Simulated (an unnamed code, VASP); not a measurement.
**AlHg in VASP and in the unnamed code**

File INCAR:

```
PREC = Accurate
ENCUT = 520
EDIFF = 1E-6
ISMEAR = -1
SIGMA = 0.05
LREAL = False
LASPH = True
NELM = 100
ALGO = Normal
ISIF = 2
LWAVE = False
LCHARG = False
GGA = PE
IBRION = 2
NSW = 60
EDIFFG = -0.005
```

KPOINTS

```
Automatic mesh
0
Gamma
  8 8 8
```

Contents of POSCAR:

```
AlHg
1.0
   -0.0306853000      3.0685300000      3.0685300000
    3.0685300000     -0.0306853000      3.0685300000
    3.0378447000      3.0378447000      0.0000000000
Al Hg
1 1
Direct
    0.0000000000      0.0000000000      0.0000000000
    0.7500000000      0.7500000000      0.7500000000
```

input.yaml

```yaml
crystal:
  lattice:
    - [-0.0306853, 3.06853, 3.06853]
    - [3.06853, -0.0306853, 3.06853]
    - [3.0378447, 3.0378447, 0.0]
  atoms:
    - { symbol: Al, position: [0.0, 0.0, 0.0] }
    - { symbol: Hg, position: [0.75, 0.75, 0.75] }
hamiltonian:
  xc: pbe
  pseudopotentials: { kind: paw }
kpoints:
  mp_grid: { grid: [8, 8, 8] }
scf:
  occupations: { method: fermi_dirac, width: 0.05 }
output:
  forces: true
  stress: true
  eigenvalues: true
relax:
  f_tol: 0.01
  max_steps: 40
```

Change from the starting cell: strain = -0.02.

Alike in both runs: task relaxation of the atoms; functional PBE; k mesh 8 × 8 × 8; occupations fermi-dirac, width 0.05 eV; no spin polarisation.

|  | VASP | unnamed code |
| --- | --- | --- |
| version | VASP 6.6.1 | unnamed code |
| potentials or method | VASP PAW PBE potentials, release 64 (Al, Hg) | unnamed-code PAW |
| plane-wave cutoff (eV) | 520 | 420 |
| valence electrons in the cell | 15 | 23 |

|  | VASP | unnamed code | unnamed code less VASP |
| --- | --- | --- | --- |
| gap on the k mesh at the Fermi level, each at its own relaxed structure (eV) | none | none | - |
| energy change over the relaxation (meV/atom) | -1 | -1 | 0.0 |

A gap of «none» marks a metal or a gap that the smearing closes. The two sets of potentials don't hold the same shells in valence.

 The runs have no spin-orbit coupling, so splittings on Hg are missing.

Run times:

|  | VASP | unnamed code |
| --- | --- | --- |
| wall time | not given | 8 s |
| run on | 1 core | 2 threads |
| processor | AMD EPYC 9R45 (Zen 5) | Arm Neoverse V2 |
| launch command | `mpirun -np 1 vasp_std > vasp.out` | `dft run input.yaml --threads 2 --pin off --max-ram 5632MiB --backend cpu --events-out ev --progress --plain --runs-dir out` |

Each time is that of a single run on a host shared with other jobs, which can slow it. The unnamed code's time covers its whole relaxation, of 3 steps. The unnamed code was a development build. These times show the scale of the cost.
